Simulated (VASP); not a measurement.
A 63-atom supercell of MgO (rock salt) holds Li on the Mg site with a neighbouring O vacancy in charge state +1. It is relaxed twice, with the total moment held at 0 and at 2 μB. Method: PBE GGA, VASP's PBE PAW potentials (set 64) (plane waves; VASP). Numerical set-up: PREC = Normal, LREAL = Auto, ISYM = 0, NELECT = 248.0, EDIFF = 1E-5, 400 eV cut-off, 1×1×1 Γ-centred mesh, Gaussian smearing of 0.050 eV, potentials Mg O Li.

The cell is charged, with a uniform compensating background. The supercell is sampled at Γ alone, which is coarse: total energies, pressure and levels can be off, energies of defects by several tenths of an eV.

Q: Which spin state lies lower, and by how much?

A: The state with 0 μB lies lower, by 2.11 eV.

The cell is a supercell with a defect, built from MgO (rock salt).
